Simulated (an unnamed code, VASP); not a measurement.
## Cross-check of ZnS between VASP and the unnamed code

Aim: how closely do two programs agree when they are given the same cell, functional and k mesh? The cell is generated by rule, not measured, and may not be a known phase. The structure shown is the end of the unnamed-code relaxation below.

Calculated with the unnamed code; plane waves, with VASP 6.6.1 beside it; PBE.

### Step 1. The starting structure

Symmetry: I-4m2, No. 119, tetragonal system. The conventional cell has a = 3.896 Å, b = 3.896 Å, c = 5.366 Å, α = 90.00°, β = 90.00°, γ = 90.00°. Nearest to Zn lie 4 S at 2.37 Å. Nearest to S lie 4 Zn at 2.37 Å. Farther neighbours and most contacts between anions are not listed.

### Step 2. The unnamed code: relaxation, PBE

The unnamed code runs on its default PAW (the set named soft_2) files.

This run makes the geometry at which the two programs are then compared.

The input, input.yaml:

```yaml
crystal:
  lattice:
    - [3.8961583643, 0.0, 0.0]
    - [0.0, 3.8961583643, 0.0]
    - [0.0, 0.0, 5.408]
  atoms:
    - { symbol: Zn, position: [0.0, 0.0, 0.0] }
    - { symbol: S, position: [0.5, 0.0, 0.25] }
    - { symbol: Zn, position: [0.5, 0.5, 0.5] }
    - { symbol: S, position: [0.0, 0.5, 0.75] }
kpoints:
  mp_grid: { grid: [6, 6, 4] }
scf:
  occupations: { method: fixed }
  max_iter: 120
hamiltonian:
  xc: pbe
output: {}
relax:
  f_tol: 0.01
  max_steps: 40
  cell: { fix: [a, b, angles] }
```

Command:

```sh
$ dft run input.yaml --threads 8 --pin off --max-ram 20480MiB --backend cpu --events-out ev --progress --plain --runs-dir out
```

Numbers of over 12 decimals in the logs are rounded to 6 here.

Output:

```text
Engine: dft, x86_64-unknown-linux-gnu
Pseudopotentials: kind: paw
Pseudopotential: Zn, paw, valence charge 12, recommended cutoff 420 eV (normal), Zn.paw
Pseudopotential: S, paw, valence charge 6, recommended cutoff 420 eV (normal), S.paw
Functional definition: PBE
  parameter kappa = 0.804
  parameter beta = 0.066725
  exchange = pbe_x(kappa = kappa, mu = beta*pi^2/3)
  correlation = pbe_c(beta = beta)
Crystal: 4 atoms, lattice volume = 82.094 Å³
Basis set: ecut = 420 eV, 1619 PW (Γ), exchange–correlation on 54×54×80 points (8 copies of the dense FFT grid, shifted against one another)
Bands: 22, of which v1, the nominal top of the filled ones, is band 18 counted from 1 (17 counted from 0)
Symmetry: 16 space group operations
Space group: I-4m2 (ITA 119), of the structure as read, at distance tolerance 4.3e-5 Å
k-points: 30 of 144 (time reversal used)
Non-local potential: Zn, projectors of the file, l = 0: 2, l = 1: 2, l = 2: 3, l = 3: 1
Non-local potential: S, projectors of the file, l = 0: 2, l = 1: 2, l = 2: 2
PAW form: soft (Blöchl's): semilocal exchange-correlation on the pseudo side does not see the compensation charge
PAW one-centre angular grid: Zn, 590 points (default); XC on 64 Gauss nodes
PAW one-centre angular grid: S, 110 points (default); XC on 64 Gauss nodes
Initial density: superposition of atomic densities (neutral atoms: chi_scale 0, normalization atom), corrected by the library's trained network
Initial wavefunctions: pseudopotential atomic-orbital guess
Functional: x = pbe(κ = 0.804, μ = 0.219515), c = pbe(β = 0.066725)
SCF iter   1: F=—  HF=-8445.458649 eV  |F-HF|=—  |Δ(HF+E_count)|=         —  Δρ=6.14e-4  dr2=4.40e-4  ethr=1.77e-3  ⟨swp⟩=5.1  Hψ=2811  notcnv=0  defer=48
preconditioner: auto → Resta (q_TF=auto, 2.378 Å⁻¹)  ε∞=6.5  [insulator: Δε(μ)=1.890 eV  Ē_g=10.447 eV  n_scr=20 (ndim 8)  ℏωp=24.6 eV  f_vac=0.035  ε∞_Penn≈6.5]
SCF iter   2: F=—  HF=-8445.458932 eV  |F-HF|=—  |Δ(HF+E_count)|=   2.83e-4  Δρ=4.60e-4  dr2=1.79e-4  ethr=1.22e-6  ⟨swp⟩=3.0  Hψ=1631  notcnv=0  defer=58
SCF iter   3: F=—  HF=-8445.459018 eV  |F-HF|=—  |Δ(HF+E_count)|=   8.64e-5  Δρ=4.00e-4  dr2=6.17e-5  ethr=4.97e-7  ⟨swp⟩=2.0  Hψ=1240  notcnv=0  defer=60
SCF iter   4: F=—  HF=-8445.458976 eV  |F-HF|=—  |Δ(HF+E_count)|=   4.26e-5  Δρ=9.53e-5  dr2=6.45e-6  ethr=1.71e-7  ⟨swp⟩=2.0  Hψ=1134  notcnv=0  defer=2
SCF iter   5: F=—  HF=-8445.459033 eV  |F-HF|=—  |Δ(HF+E_count)|=   5.73e-5  Δρ=3.29e-5  dr2=1.05e-6  ethr=1.79e-8  ⟨swp⟩=2.1  Hψ=1132  notcnv=0  defer=2
SCF iter   6: F=—  HF=-8445.459035 eV  |F-HF|=—  |Δ(HF+E_count)|=   1.60e-6  Δρ=1.09e-5  dr2=1.01e-7  ethr=2.93e-9  ⟨swp⟩=2.0  Hψ=1200  notcnv=0  defer=2
SCF iter   7: F=-8445.459035 eV  HF=-8445.459035 eV  |F-HF|=2.65e-9  |Δ(HF+E_count)|=   1.63e-7  Δρ=2.47e-6  dr2=5.12e-9  ethr=2.78e-10  ⟨swp⟩=4.0  Hψ=2398  notcnv=0
SCF 1 converged in 7 iterations: F = -8445.459035 eV  dr2 = 5.12e-9
  greatest PAW one-centre occupation: 0.984 electrons in one spin orbital (limit 2), on the Zn atom at site 2 (counted from 0), in its partial waves of l = 2
relax step   1: F+E_penalty+E_count = -8445.45903499 eV  Δ(F+E_penalty+E_count) = +0.000e0 eV  max|allowed force component| = 2.949e-17 eV/Å  Δτ_max = 0.0000 Å  P = -1.186 GPa  Ω = 82.094 Å³  fix = [a, b, alpha, beta, gamma]  reactions: a -1.429, b -1.429 GPa  (7 SCF iters, dr2 threshold 1.00e-7 eV, accepted)
[...]
relax step   2: F+E_penalty+E_count = -8445.46035671 eV  Δ(F+E_penalty+E_count) = -1.322e-3 eV  max|allowed force component| = 1.076e-16 eV/Å  Δτ_max = 0.0000 Å  P = -0.887 GPa  Ω = 81.711 Å³  energy of the carried Pulay correction = +1.463e-4 eV  fix = [a, b, alpha, beta, gamma]  reactions: a -1.190, b -1.190 GPa  (5 SCF iters, dr2 threshold 4.00e-7 eV, accepted)
[...]
relax step   3: F+E_penalty+E_count = -8445.46068276 eV  Δ(F+E_penalty+E_count) = -3.261e-4 eV  max|allowed force component| = 1.084e-16 eV/Å  Δτ_max = 0.0000 Å  P = -0.681 GPa  Ω = 81.452 Å³  energy of the carried Pulay correction = +2.454e-4 eV  fix = [a, b, alpha, beta, gamma]  reactions: a -1.023, b -1.023 GPa  (4 SCF iters, dr2 threshold 1.99e-7 eV, accepted)
[...]
relax step   4: F+E_penalty+E_count = -8445.46044290 eV  Δ(F+E_penalty+E_count) = +2.399e-4 eV  max|allowed force component| = 1.041e-16 eV/Å  Δτ_max = 0.0000 Å  P = -0.682 GPa  Ω = 81.452 Å³  fix = [a, b, alpha, beta, gamma]  reactions: a -1.023, b -1.023 GPa  stress off target by 1.70e-3 GPa on what of the cell is left free  SCF on the basis re-selected at this cell (its energy is not comparable with the rows above)  (6 SCF iters)
basis re-selected at this cell: Δ(F+E_penalty+E_count) = +2.399e-4 eV, ΔP = -0.001 GPa vs the last step (what re-selecting the basis moved, of the pressure what is left beyond the Pulay correction that the steps carried, after the strain that the cell walked since its last selection, with what the two solves' SCF thresholds leave and, on support functions, any second-order correction that the steps lacked; it is no measure of the basis error at this ecutwfc). The dense FFT grid was sized anew with the basis: this SCF ran on 27×27×36 points, the steps before it on 27×27×40, so part of this shift can come from that change (see relax.cell in the input reference). [rest of the remark cut]
SCF converged after 6 iterations
Free energy (F): -8445.460443 eV
Harris-Foulkes:  -8445.460443 eV  (|F-HF|=2.18e-11)
Internal energy: -8445.460443 eV  (E = F + TS)
E sigma→0 (E₀):  -8445.460443 eV
Fermi energy:    5.438450 eV
--- Per-component energies (eV) ---
  E_band       = -0.634576
  E_kinetic    = 475.094407
  E_local      = -4122.742068  (includes V_loc(G=0)·N_el)
  E_nonlocal   = 1285.998387
  E_hartree    = 1722.461277
  E_xc         = -467.928599
  E_vxc        = -277.936139  (∫ρ·V_xc dr)
  E_paw        = -4857.753074  (= ΣΔE_a)
  E_vpaw       = -805.971054  (= ΣTr[D̂ρ^β])
  E_aug_tail   = -0.000700  (compensation charges beyond the density's cutoff)
  E_ewald      = -2480.590072
  E_smearing   = -0.000000  (= −TS)
  E_closure    = 0.000000  (closes the sum)
  Σ components = -8445.460443   (vs F -8445.460443, Δ=0.00e0)
--- Forces (eV/Å), atoms counted from 1 ---
  atom   1  Zn    -0.00000000    -0.00000000    -0.00000000
  atom   2  S      0.00000000     0.00000000     0.00000000
  atom   3  Zn    -0.00000000    -0.00000000    -0.00000000
  atom   4  S      0.00000000     0.00000000     0.00000000
  max |Σ_I F_I| component: 2.78e-17 eV/Å
--- Stress (GPa, compression-positive) ---
       -1.023336      -0.000000      -0.000000
       -0.000000      -1.023336       0.000000
       -0.000000       0.000000       0.001697
  P = ⅓ Tr σ = -0.6817 GPa (-6.817 kbar)
--- Relaxed structure (3 steps of the walk, 3 accepted, 1 SCFs on fresh bases) ---
  F+E_penalty+E_count = -8445.46044290 eV   max|allowed force component| = 1.041e-16 eV/Å   (the final SCF, on the basis selected at the relaxed cell)
  cell:  # Å, volume = 81.4521 Å³
    - [3.8961583643, 0.0, 0]
    - [0.0, 3.8961583643, 0]
    - [0, 0, 5.365730]
  atoms:
    - { symbol: Zn, position: [0, 0, 0] }
    - { symbol: S, position: [0.5, 0, 0.250000] }
    - { symbol: Zn, position: [0.5, 0.5, 0.500000] }
    - { symbol: S, position: [0, 0.5, 0.750000] }
```

The job ended after 4.6 s (8 threads of Intel Xeon at 2.70GHz, shared host; peak memory 0.44 GiB).

### Step 3. VASP: single point, PBE

The same cell, functional and mesh now go to VASP, with its own data sets.

Lines of VASP's logs that name or quote its potential files are left out.

The input, INCAR:

```
SYSTEM = ZnS
PREC = Accurate
ENCUT = 500
EDIFF = 1E-06
NELM = 120
ISMEAR = 0
SIGMA = 0.01
LREAL = .FALSE.
ALGO = Normal
GGA = PE
NBANDS = 24
LORBIT = 11
LWAVE = .FALSE.
LCHARG = .FALSE.
ISIF = 2
LASPH = .TRUE.
GGA_COMPAT = .FALSE.
EFERMI = MIDGAP
```

The input, POSCAR:

```
ZnS
1.0
    3.8961583643      0.0000000000      0.0000000000
    0.0000000000      3.8961583643      0.0000000000
    0.0000000000      0.0000000000      5.3657302177
Zn S
2 2
Direct
    0.0000000000      0.0000000000      0.0000000000
    0.5000000000      0.5000000000      0.5000000000
    0.5000000000      0.0000000000      0.2500000000
    0.0000000000      0.5000000000      0.7500000000
```

The input, KPOINTS:

```
Automatic mesh
0
Gamma
6 6 4
0 0 0
```

The projector-augmented-wave data sets are Zn and S (PBE family, release 64).

Command:

```sh
$ mpirun -np 1 vasp_std
```

Output:

```text
[banner, memory and clock lines left out]
running    1 mpi-ranks, on    1 nodes
 distrk:  each k-point on    1 cores,    1 groups
 distr:  one band on    1 cores,    1 groups

 POSCAR found type information on POSCAR ZnS
 POSCAR found :  2 types and       4 ions
 LDA part: xc-table for (Slater+PW92), standard interpolation
 POSCAR, INCAR and KPOINTS ok, starting setup
 FFT: planning ... GRIDC
 FFT: planning ... GRID_SOFT
 FFT: planning ... GRID
 WAVECAR not read
 entering main loop
       N       E                     dE             d eps       ncg     rms          rms(c)
DAV:   1     0.232415294166E+03    0.23242E+03   -0.17171E+04  1448   0.174E+03
DAV:   2     0.678646828619E+01   -0.22563E+03   -0.21846E+03  1520   0.355E+02
DAV:   3    -0.141312077837E+02   -0.20918E+02   -0.20809E+02  1816   0.109E+02
DAV:   4    -0.145457041856E+02   -0.41450E+00   -0.41428E+00  1656   0.160E+01
DAV:   5    -0.145533747544E+02   -0.76706E-02   -0.76699E-02  1832   0.205E+00    0.921E+00
DAV:   6    -0.136959032349E+02    0.85747E+00   -0.18854E+00  2248   0.390E+01    0.714E+00
DAV:   7    -0.137037300619E+02   -0.78268E-02   -0.13900E+00  1640   0.679E+00    0.344E+00
DAV:   8    -0.136963331009E+02    0.73970E-02   -0.58761E-02  1896   0.302E+00    0.105E+00
DAV:   9    -0.136968892789E+02   -0.55618E-03   -0.10862E-02  1976   0.185E+00    0.229E-01
DAV:  10    -0.136970703825E+02   -0.18110E-03   -0.10618E-03  1664   0.364E-01    0.105E-01
DAV:  11    -0.136972896769E+02   -0.21929E-03   -0.40957E-04  1592   0.125E-01    0.907E-02
DAV:  12    -0.136972855264E+02    0.41505E-05   -0.11654E-05  1856   0.335E-02    0.672E-03
DAV:  13    -0.136972878320E+02   -0.23056E-05   -0.44869E-06  1512   0.199E-02    0.423E-03
DAV:  14    -0.136972878416E+02   -0.95761E-08   -0.27965E-07  1088   0.600E-03
   1 F= -.13697288E+02 E0= -.13697288E+02  d E =0.000000E+00
```

OUTCAR, selected parts (step 3):

```text
ion  position               nearest neighbor table
   1  0.000  0.000  0.000-   3 2.37   4 2.37   4 2.37   3 2.37
   2  0.500  0.500  0.500-   3 2.37   4 2.37   3 2.37   4 2.37
   3  0.500  0.000  0.250-   1 2.37   2 2.37   2 2.37   1 2.37
   4  0.000  0.500  0.750-   1 2.37   2 2.37   1 2.37   2 2.37

  LATTYP: Found a simple tetragonal cell.
 ALAT       =     3.8961583643
 C/A-ratio  =     1.3771848359

 Subroutine GETGRP returns: Found  8 space group operations
 (whereof  8 operations were pure point group operations)

The static configuration has the point symmetry D_2d.

 Found     30 irreducible k-points:

   k-points           NKPTS =     30   k-points in BZ     NKDIM =     30   number of bands    NBANDS=     24

   dimension x,y,z NGX =    28 NGY =   28 NGZ =   40
   dimension x,y,z NGXF=    56 NGYF=   56 NGZF=   80

   ENCUT  =  500.0 eV  36.75 Ry    6.06 a.u.   7.10  7.10  9.78*2*pi/ulx,y,z

   NELECT =      36.0000    total number of electrons

 k-points in reciprocal lattice and weights: Automatic mesh
   0.00000000  0.00000000  0.00000000       0.007
   0.16666667  0.00000000  0.00000000       0.028
   0.33333333  0.00000000  0.00000000       0.028
   0.50000000  0.00000000  0.00000000       0.014
   0.16666667  0.16666667  0.00000000       0.028
   0.33333333  0.16666667  0.00000000       0.056
   0.50000000  0.16666667  0.00000000       0.028
   0.33333333  0.33333333  0.00000000       0.028
   0.50000000  0.33333333  0.00000000       0.028
[...]
0.50000000  0.33333333  0.50000000       0.028
   0.50000000  0.50000000  0.50000000       0.007

 average (electrostatic) potential at core
       1 -36.4757       2 -36.4757       3 -88.7968       4 -88.7968

 E-fermi :   2.8315

 k-point     1 :       0.0000    0.0000    0.0000
  band No.  band energies     occupation
    ...
     14      -0.3772      2.00000
     15      -0.3772      2.00000
     16       1.7874      2.00000
     17       1.7874      2.00000
     18       1.8730      2.00000
     19       3.7900      0.00000
     20       5.2132      0.00000
     21       5.7211      0.00000
     22       8.2365      0.00000
     23       8.2373      0.00000
    ...

 k-point     2 :       0.1667    0.0000    0.0000
  band No.  band energies     occupation
    ...
     14      -0.8820      2.00000
     15      -0.1939      2.00000
     16       0.6572      2.00000
     17       1.4927      2.00000
     18       1.6987      2.00000
     19       4.7689      0.00000
     20       5.6011      0.00000
     21       6.6490      0.00000
     22       8.0222      0.00000
     23       8.4291      0.00000
    ...

 k-point     3 :       0.3333    0.0000    0.0000
  band No.  band energies     occupation
    ...
     14      -1.1297      2.00000
     15      -0.8646      2.00000
     16       0.2852      2.00000
     17       0.5382      2.00000
     18       1.4005      2.00000
     19       5.9173      0.00000
     20       6.1288      0.00000
     21       8.1544      0.00000
     22       8.2427      0.00000
     23       8.9331      0.00000
    ...

  Total       -0.4471916     -0.4471916      0.0673447      0.0000000      0.0000000     -0.0000000
  in kB       -8.7963439     -8.7963439      1.3246833      0.0000000      0.0000000     -0.0000000
  external PRESSURE =      -5.4226682 kB  Pullay stress =       0.0000000 kB

  energy-cutoff  :      500.00
  volume of cell :       81.45
      direct lattice vectors                 reciprocal lattice vectors
     3.896158364  0.000000000  0.000000000     0.256663078  0.000000000  0.000000000
     0.000000000  3.896158364  0.000000000     0.000000000  0.256663078  0.000000000
     0.000000000  0.000000000  5.365730218     0.000000000  0.000000000  0.186367924

 POSITION                                       TOTAL-FORCE (eV/Angst)
 -----------------------------------------------------------------------------------
      0.00000      0.00000      0.00000        -0.000000      0.000000     -0.000000
      1.94808      1.94808      2.68287         0.000000      0.000000      0.000000
      1.94808      0.00000      1.34143        -0.000000     -0.000000     -0.000000
      0.00000      1.94808      4.02430        -0.000000     -0.000000     -0.000000
 -----------------------------------------------------------------------------------
    total drift:                                0.000000      0.000000      0.000000

  FREE ENERGIE OF THE ION-ELECTRON SYSTEM (eV)
  ---------------------------------------------------
  free  energy   TOTEN  =       -13.6972878416 eV

  energy  without entropy=      -13.6972878416  energy(sigma->0) =      -13.69728784

 total charge
# of ion       s       p       d       tot
------------------------------------------
    1        0.511   0.449   9.797  10.757
    2        0.511   0.449   9.797  10.757
    3        1.316   2.422   0.000   3.738
    4        1.316   2.422   0.000   3.738
--------------------------------------------------
tot          3.654   5.742  19.593  28.989

[... 3 further parts left out ...]
```

The run ends at a pressure of -0.54 GPa.

### Step 4. Differences

Known differences besides the potentials themselves: fixed occupations in the unnamed code, narrow Gaussian smearing in VASP; the cutoff is 420 eV in the unnamed code and 500 eV in VASP; the unnamed code's pressure holds a Pulay correction, VASP's none. Total energies have different zeros and are not compared.

Compared:

```tsv
quantity	unnamed code	VASP	difference
pressure (GPa)	-0.68	-0.54	-0.14
gap on the k mesh (eV)	1.913	1.917	-0.004
```

A gap on the mesh is an upper bound, since the band edges may lie between its points.

### Step 5. Summary of results

| Quantity | Value |
| --- | --- |
| difference in gap on the k mesh (single point, PBE) | -0.0040 eV |

In words: The difference in gap on the k mesh is -0.0040 eV (single point, PBE), within the 0.08 eV picked in this series as the mark of a large difference. Such differences can come from data sets, numerical settings and the points named under the comparisons, not from the functional's error against experiment.

[Lines on the potential files, build, host, timing and source positions are cut from VASP's logs without a mark.]

[Logs are printed without paths, hosts, clocks, repeated set-up lines and the standing remarks that a program may print on its own settings, such as how far it seeks lower states.]

[Hosts, paths, dates, database ids (printed as entryN), source tags and the programs' standing remarks are cut or masked in the printed files.]

[VASP runs that did not converge can be left out without a line of their own.]
